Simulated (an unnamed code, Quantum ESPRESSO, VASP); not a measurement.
## AlFeF5 (Immm, 7 atoms in the cell) computed with different codes at matched settings

Self-consistent single point, at a second geometry (lattice scaled by 0.98). First geometry:

```yaml
crystal:
  lattice:
    - [-1.77737, 3.08604, 3.72423]
    - [1.77737, -3.08604, 3.72423]
    - [1.77737, 3.08604, -3.72423]
  atoms:
    - { symbol: Al, position: [0.50000, 0.50000, 0.00000] }
    - { symbol: Fe, position: [0.00000, 0.00000, 0.00000] }
    - { symbol: F, position: [0.79410, 0.50000, 0.29410] }
    - { symbol: F, position: [0.20590, 0.50000, 0.70590] }
    - { symbol: F, position: [0.25957, 0.25957, 0.00000] }
    - { symbol: F, position: [0.74043, 0.74043, 0.00000] }
    - { symbol: F, position: [0.50000, 0.00000, 0.50000] }
```
(All runs started spin-polarised and ended ferromagnetic.)

Shared settings, as the unnamed code writes them: kpoints.mp_grid.grid = 4 4 4; scf.occupations.method = fermi_dirac; scf.occupations.width = 0.05 eV. Potentials and cutoffs stand in the table.

| code | model | ΔF from the first geometry (meV/atom) | pressure (GPa) | largest force (eV/Å) | gap on the mesh (eV) | size of the net moment (μB/atom) | cutoff |
|---|---|---|---|---|---|---|---|
| Quantum ESPRESSO | PBEsol, GBRV 1.5 ultrasoft (PBESOL) pseudopotentials | 23.4 | 9.93 | 0.565 | 0.373 | 0.57 | 50 Ry |
| unnamed code | PBEsol, PAW files made with PBE | 21.5 | 9.05 | 0.481 | – | 0.57 | 420 eV |
| VASP | PBEsol, VASP's PBE PAW potentials (set 64) | 22.5 | -2.19 | 0.532 | 0.368 | 0.57 | 400 eV |

For VASP (by 11.6 GPa) the energy change implies a higher mean pressure, against the two pressures, than for the other programs: a sign of finite-basis (Pulay) stress.

Size of the force on each atom (eV/Å): Sizes of forces hide their directions.

```tsv
code	Al1	Fe2	F3	F4	F5	F6	F7
Quantum ESPRESSO	0.000	0.000	0.565	0.565	0.531	0.531	0.000
unnamed code	0.000	0.000	0.481	0.481	0.445	0.445	0.000
VASP	0.000	0.000	0.532	0.532	0.467	0.467	0.000
```

A dash marks a value that a program does not give, or that is left out as unsure.

No gap is tabulated for the unnamed code: it is not read from that output, or partly filled or unconverged empty levels leave it unsure.

Gaps are read on the mesh.

On the unnamed code's run: with one magnetic atom in the cell only a parallel order is possible.

The spread over the programs that give each value: ΔF from the first geometry within 1.9 meV/atom; pressure within 12.12 GPa; largest force within 0.084 eV/Å; gap on the mesh within 0.005 eV; size of the net moment within 0.00 μB/atom.

The unnamed code's pressure is given at a fixed set of plane waves, as the other plane-wave codes print theirs; with its correction for the finite basis it is 9.52 GPa (the shift of 0.47 GPa shows how far the cutoff is from converged). In the pressure, VASP (by 11.24) lies more than 1 GPa from the median of the plane-wave programs.

The shared mesh is coarse (it stands for a supercell whose shortest vector is 14 Å), so the values are not converged in it.

VASP's run is marked for a possible Pulay error in its stress at this cutoff; no cutoff test was made.

The starting cell comes from a database of computed structures (which also holds hypothetical and non-ambient phases and stackings), without a prior relaxation at this level. For this run, on top of that: lattice scaled by 0.98.

Left out of this page: GPAW and Elk (not drawn, or without a comparable value).

Keys are those of the unnamed code.
